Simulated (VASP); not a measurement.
OSZICAR of a VASP run on PbO$_{2}$ (rutile):

File OSZICAR:
```
       N       E                     dE             d eps       ncg     rms          rms(c)
DAV:   1     0.749508859497E+03    0.74951E+03   -0.29537E+04  3100   0.238E+03
DAV:   2     0.680189843024E+02   -0.68149E+03   -0.65843E+03  3387   0.616E+02
DAV:   3    -0.341245534482E+02   -0.10214E+03   -0.10024E+03  3886   0.249E+02
DAV:   4    -0.387544097048E+02   -0.46299E+01   -0.46067E+01  3742   0.550E+01
DAV:   5    -0.389519314772E+02   -0.19752E+00   -0.19747E+00  4048   0.111E+01    0.134E+01
DAV:   6    -0.335584625254E+02    0.53935E+01   -0.21505E+01  4824   0.591E+01    0.408E+00
DAV:   7    -0.335963049329E+02   -0.37842E-01   -0.16524E+00  3387   0.924E+00    0.266E+00
DAV:   8    -0.335648944381E+02    0.31410E-01   -0.39325E-01  4804   0.753E+00    0.106E+00
DAV:   9    -0.335402592868E+02    0.24635E-01   -0.95493E-02  4968   0.448E+00    0.135E-01
DAV:  10    -0.335411331009E+02   -0.87381E-03   -0.87870E-03  4511   0.733E-01    0.928E-02
DAV:  11    -0.335411129878E+02    0.20113E-04   -0.37025E-04  4914   0.236E-01    0.259E-02
DAV:  12    -0.335411062792E+02    0.67086E-05   -0.27915E-05  4940   0.759E-02    0.114E-02
DAV:  13    -0.335411039815E+02    0.22977E-05   -0.11183E-05  4264   0.456E-02    0.840E-04
DAV:  14    -0.335411041288E+02   -0.14735E-06   -0.18014E-06  2615   0.122E-02
   1 F= -.24063501E+02 E0= -.24063698E+02  d E =-.240635E+02
```

Q: Which electronic solver shows in the log?

A: It is blocked Davidson (ALGO = Normal, or the opening steps of other solvers). The INCAR had ALGO = Normal.

Q: Can the final energy be trusted as converged?

A: The run converged. It stopped with EDIFF = 1E-6, NELM = 100, NSW = 40 and EDIFFG = -0.02 after 1 ionic step (PBEsol GGA, plane waves, VASP's PBE PAW potentials (set 64)).

The compound is PbO2 in the rutile structure. This run itself relaxes the cell under an external pressure of 20 GPa (PSTRESS = 200), from a start already relaxed. The F and E0 in the last line therefore include the PV term: F is an enthalpy, and lies above the energy of the last DAV step for that reason.
